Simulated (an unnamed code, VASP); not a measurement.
# Cross-check of Ta between VASP and the unnamed code, part 2 of 2

One calculation is typed for both programs; each brings its own data sets. How far apart do they land? The cell is taken from a series of runs on this material, whose earlier steps may have relaxed, scaled, displaced or heated it; both programs get it as it stands.

VASP 6.6.1 and the unnamed code.

So far: Starting point; VASP: zone-centre phonons, PBEsol.

It derives from a form of Ta that is not the one taken at ambient conditions.

### Step 3. The unnamed code: zone-centre phonons, PBEsol

Level of this step: the unnamed code beside VASP: Kohn-Sham DFT, plane waves, PBEsol (unnamed code).

The unnamed code runs on its PAW soft_1 files.

The same cell, functional, mesh and smearing now go to the unnamed code, which takes its cutoff from its data sets.

Contents of input.yaml:

```yaml
crystal:
  lattice:
    - [3.2330335482, 0.0, 0.0]
    - [0.0, 3.2330335482, 0.0]
    - [0.0, 0.0, 30.4000004]
  atoms:
    - { symbol: Ta, position: [0.0, 0.0, 0.2203456539] }
    - { symbol: Ta, position: [0.5, 0.5, 0.2680921017] }
    - { symbol: Ta, position: [0.0, 0.0, 0.3158385495] }
  periodic: [true, true, false]
kpoints:
  mp_grid: { grid: [16, 16, 1] }
hamiltonian:
  xc: pbesol
  pseudopotentials: { kind: paw, paw: { folder: soft_1 }, xc_functional: pbe }
scf:
  occupations: { method: methfessel_paxton, width: 0.2 }
output:
  eigenvalues: true
phonons:
  method: dfpt
```

Command:

```
dft run input.yaml --threads 4 --pin off --max-ram 16384MiB --backend cpu --events-out ev --progress --plain --runs-dir out
```

Numbers of over 12 decimals in the logs are rounded to 6 here.

What it wrote:

```text
Warning: crystal.symmetry: narrowed to the stabiliser of the run's FFT grids — unitary ops 16 → 8. A phonons.method: dfpt run fills in the rows of the dynamical matrix that it does not solve by its symmetry operations, which is exact only for operations that map its FFT grids onto themselves: filled in by any other, the frequencies could depend on the order in which like atoms are typed, or, by more than the grids' own error, on where the crystal sits among the grids' points. Excluded: 8 operations. The run can therefore solve more perturbations, solve them on more k-points, or both, and cost more. [rest of the remark cut]
Engine: dft, aarch64-unknown-linux-gnu
Pseudopotentials: kind: paw
Pseudopotential: Ta, paw, valence charge 13, recommended cutoff 420 eV (normal), soft_1/Ta.paw
Functional definition: PBEsol
  exchange = pbesol_x
  correlation = pbesol_c
Crystal: 3 atoms, lattice volume = 317.756 Å³
Basis set: ecut = 420 eV, 6277 PW (Γ), exchange–correlation on 48×48×432 points (8 copies of the dense FFT grid, shifted against one another)
Bands: 24, of which v1, the nominal top of the filled ones, is band 20 counted from 1 (19 counted from 0)
Symmetry: 16 space group operations
k-points: 81 of 256 (irreducible under 2 space group operations, time reversal used)
Non-local potential: Ta, projectors of the file, l = 0: 3, l = 1: 2, l = 2: 2, l = 3: 1
PAW form: soft (Blöchl's): semilocal exchange-correlation on the pseudo side does not see the compensation charge
PAW frozen core: Ta, regenerated for the run's functional, and the local potential with it (the file was generated under x = pbe(κ = 0.804, μ = 0.219515), c = pbe(β = 0.066725))
PAW one-centre angular grid: Ta, 590 points (default); XC on 64 Gauss nodes
Initial density: superposition of atomic densities (neutral atoms: chi_scale 0, normalization atom)
Initial wavefunctions: pseudopotential atomic-orbital guess
Functional: x = pbesol(κ = 0.804, μ = 0.123457), c = pbesol(β = 0.046)
SCF iter   1: F=—  HF=-29422.915968 eV  |F-HF|=—  |Δ(HF+E_count)|=         —  Δρ=3.56e-2  dr2=2.52e1  ethr=3.10e-3  ⟨swp⟩=11.2  Hψ=14233  notcnv=0
preconditioner: auto → LDOS  [metal: Δε(μ)=0.068 eV  Ē_g=4.739 eV  σ=0.200 eV  W_gap=0.28  n_scr=18 (ndim 8)  ℏωp=8.1 eV  f_vac=0.743  D(μ)=1.48/eV (n_scr^D=8)  β→1.0]
SCF iter   2: F=—  HF=-29427.965296 eV  |F-HF|=—  |Δ(HF+E_count)|=    5.05e0  S|Δr|=    0.00e0  Δρ=5.71e-2  dr2=1.26e2  ethr=3.10e-3  ⟨swp⟩=9.7  Hψ=21460  notcnv=0  recentre
automatic band count: the SCF goes on with 28 bands, as 24 were too few: they end inside the smearing window of the response
SCF iter   3: F=—  HF=-29419.196072 eV  |F-HF|=—  |Δ(HF+E_count)|=    8.77e0  S|Δr|=    0.00e0  Δρ=1.42e-2  dr2=4.26e0  ethr=3.10e-3  ⟨swp⟩=7.5  Hψ=9021  notcnv=0  defer=105
SCF iter   4: F=—  HF=-29418.569186 eV  |F-HF|=—  |Δ(HF+E_count)|=   6.27e-1  S|Δr|=    0.00e0  Δρ=2.53e-3  dr2=4.16e-2  ethr=3.10e-3  ⟨swp⟩=4.3  Hψ=5339  notcnv=0  defer=148
SCF iter   5: F=—  HF=-29418.564577 eV  |F-HF|=—  |Δ(HF+E_count)|=   4.61e-3  S|Δr|=    0.00e0  Δρ=8.60e-4  dr2=1.39e-2  ethr=1.07e-4  ⟨swp⟩=3.5  Hψ=4564  notcnv=0  defer=149
SCF iter   6: F=—  HF=-29418.563004 eV  |F-HF|=—  |Δ(HF+E_count)|=   1.57e-3  S|Δr|=    0.00e0  Δρ=5.09e-4  dr2=7.96e-3  ethr=3.56e-5  ⟨swp⟩=2.4  Hψ=2823  notcnv=0  defer=150
SCF iter   7: F=—  HF=-29418.562150 eV  |F-HF|=—  |Δ(HF+E_count)|=   8.53e-4  S|Δr|=    0.00e0  Δρ=1.75e-4  dr2=1.53e-3  ethr=2.04e-5  ⟨swp⟩=2.2  Hψ=2715  notcnv=0  defer=149
SCF iter   8: F=—  HF=-29418.561977 eV  |F-HF|=—  |Δ(HF+E_count)|=   1.73e-4  S|Δr|=    0.00e0  Δρ=7.01e-5  dr2=3.89e-4  ethr=3.91e-6  ⟨swp⟩=2.5  Hψ=2925  notcnv=0  defer=149
SCF iter   9: F=—  HF=-29418.561979 eV  |F-HF|=—  |Δ(HF+E_count)|=   1.79e-6  S|Δr|=    0.00e0  Δρ=3.14e-5  dr2=6.44e-5  ethr=9.98e-7  ⟨swp⟩=2.4  Hψ=2735  notcnv=0  defer=149
SCF iter  10: F=—  HF=-29418.562016 eV  |F-HF|=—  |Δ(HF+E_count)|=   3.71e-5  S|Δr|=    0.00e0  Δρ=5.83e-6  dr2=2.18e-7  ethr=1.65e-7  ⟨swp⟩=3.0  Hψ=3327  notcnv=0  defer=149
SCF iter  11: F=—  HF=-29418.562163 eV  |F-HF|=—  |Δ(HF+E_count)|=   1.47e-4  S|Δr|=    0.00e0  Δρ=2.50e-6  dr2=3.28e-8  ethr=5.59e-10  ⟨swp⟩=4.3  Hψ=5429  notcnv=0  defer=149
SCF iter  12: F=—  HF=-29418.562163 eV  |F-HF|=—  |Δ(HF+E_count)|=   4.36e-8  S|Δr|=    0.00e0  Δρ=3.67e-7  dr2=5.15e-10  ethr=8.41e-11  ⟨swp⟩=3.5  Hψ=4649  notcnv=0  defer=149
SCF iter  13: F=—  HF=-29418.562163 eV  |F-HF|=—  |Δ(HF+E_count)|=   2.13e-9  S|Δr|=    0.00e0  Δρ=6.80e-8  dr2=1.72e-11  ethr=1.32e-12  ⟨swp⟩=4.0  Hψ=5028  notcnv=0  defer=149
SCF iter  14: F=-29418.562163 eV  HF=-29418.562163 eV  |F-HF|=5.82e-11  |Δ(HF+E_count)|=  6.40e-10  S|Δr|=    0.00e0  Δρ=1.26e-8  dr2=5.63e-13  ethr=1.00e-12  ⟨swp⟩=29.2  Hψ=24394  notcnv=0
SCF 1 converged in 14 iterations: F = -29418.562163 eV  dr2 = 5.63e-13
  greatest PAW one-centre occupation: 0.999 electrons in one spin orbital (limit 2), on the Ta atom at site 1 (counted from 0), in its partial waves of l = 0
DFPT response loops at Γ: preconditioner auto → none (partly filled bands, converged f_vac=0.745); β = 0.50; Broyden in place of MSR1
SCF converged after 14 iterations
Stability not checked: this state was not tested for a lower state beside it, because cold or Methfessel-Paxton smearing, or corrected tetrahedra, fill the levels in a way that the test cannot read (fill_not_monotonic; see scf.lower_state_search)
Free energy (F): -29418.562163 eV
Harris-Foulkes:  -29418.562163 eV  (|F-HF|=5.82e-11)
Internal energy: -29418.561049 eV  (E = F + TS)
E sigma→0 (E₀):  -29418.561885 eV
Entropy (-TS):   -0.001114 eV (-0.371 meV/atom)
Fermi energy:    -3.794734 eV
--- Per-component energies (eV) ---
  E_band       = -1203.184477
  E_kinetic    = 1183.189819
  E_local      = -82539.771621  (includes V_loc(G=0)·N_el)
  E_nonlocal   = -25.429176
  E_hartree    = 40595.754794
  E_xc         = -954.768685
  E_vxc        = -698.167965  (∫ρ·V_xc dr)
  E_paw        = -24543.759504  (= ΣΔE_a)
  E_vpaw       = -314.515448  (= ΣTr[D̂ρ^β])
  E_aug_tail   = 0.000292  (compensation charges beyond the density's cutoff)
  E_ewald      = 36865.581893
  E_core_change = 0.641138  (= ΣΔE_core)
  E_smearing   = -0.001114  (= −TS)
  E_closure    = 0.000000  (closes the sum)
  Σ components = -29418.562163   (vs F -29418.562163, Δ=0.00e0)
--- Band table (eV; the first three rows and the last of 81) ---
  k-point 0: bands = [... 16 lower, -5.3309, -4.0778, -3.5837, -3.5541, -3.1847, -3.1847, -2.8675, -2.8675, ... 4 higher]
  k-point 1: bands = [... 16 lower, -5.3312, -4.2022, -3.8128, -3.5645, -3.2830, -3.0965, -2.8013, -2.6416, ... 4 higher]
  k-point 2: bands = [... 16 lower, -5.2922, -4.4825, -4.2410, -3.5594, -3.4882, -2.8849, -2.6147, -2.3325, ... 4 higher]
  k-point 80: bands = [... 16 lower, -5.3620, -5.1599, -5.1599, -2.2447, -2.2447, -1.2748, -0.8665, -0.8665, ... 4 higher]
  ° read free of the cell's end (the report's vacuum.weakly_bound_levels)
--- Phonons (Γ-DFPT): 6 representative perturbations + reference, on 81 of 256 k-points (Σ response iterations 32) ---
  ASR residual: 4.302e-5 → 0.000e0 eV/Å²; symmetrization residual: 7.026e-5 eV/Å²
  The last average, over the group as it would stand without the narrowing to the FFT grids, took up to 8.223e-6 eV/Å² of the zone centre's force constants
  ASR residual per site (eV/Å²): 2.99e-5 4.30e-5 1.58e-5
  Γ frequencies (cm⁻¹): 0.00 0.00 0.00 95.76 95.76 144.10 197.40 198.83 198.83
  non-analytic LO–TO correction: not included (Born effective charges unavailable; polar crystals: no LO–TO splitting at Γ)
```

Run time: 2.5 min. Hardware: 4 threads of Arm Neoverse V2, shared host; peak memory 2.1 GiB.

Reading the cycles: dr2 is the Hartree energy of the density residual (eV), the measure of convergence; HF is the Harris–Foulkes estimate of the energy, which meets the free energy F at convergence.

### Step 4. Differences

Known differences besides the potentials themselves: the unnamed code cuts the interaction across the vacuum, VASP repeats the sheet without a dipole correction; the data sets hold 39 valence electrons in the unnamed code (on its PAW soft_1 files) and 33 in VASP; the cutoff is 420 eV in the unnamed code and 500 eV in VASP; the unnamed code makes its cores anew for this functional, VASP keeps those of its PBE data sets. Total energies have different zeros and are not compared.

Compared:

```
                  quantity  unnamed  VASP  difference
optical mode 1 to 2 (cm⁻¹)    95.8   96.3     -0.59 %
     optical mode 3 (cm⁻¹)   144.1  144.7     -0.45 %
     optical mode 4 (cm⁻¹)   197.4  197.7     -0.17 %
optical mode 5 to 6 (cm⁻¹)   198.8  199.3     -0.23 %
```

Modes are paired by rising frequency, not by their patterns, so a pair may set unlike modes beside each other; they are those without the splitting of longitudinal modes. Where the cell holds vacuum, a pressure given here is an average over it and none of the material.

### Step 5. Summary of results

* r.m.s. difference of the optical zone-centre modes, each program's sorted by frequency (zone-centre phonons, PBEsol): 0.52 cm⁻¹
* difference in optical mode 1 to 2 (zone-centre phonons, PBEsol): -0.6 %

What this shows: The r.m.s. difference of the optical zone-centre modes, each program's sorted by frequency is 0.52 cm⁻¹ (zone-centre phonons, PBEsol). The data sets hold unlike numbers of valence electrons (39 in the unnamed code and 33 in VASP), so part of the differences may come from the potentials. Among the rows given in per cent, the largest difference of the zone-centre phonons, PBEsol pair is in optical mode 1 to 2, -0.6 %. How closely two codes agree says nothing of how well the functional describes the real material.

[Lines on the potential files, build, host, timing and source positions are cut from VASP's logs without a mark.]

[Logs are printed without paths, hosts, clocks, repeated set-up lines and the standing remarks that a program may print on its own settings, such as how far it seeks lower states.]

[Hosts, paths, dates, database ids (printed as entryN), source tags and the programs' standing remarks are cut or masked in the printed files.]

[VASP runs that did not converge can be left out without a line of their own.]
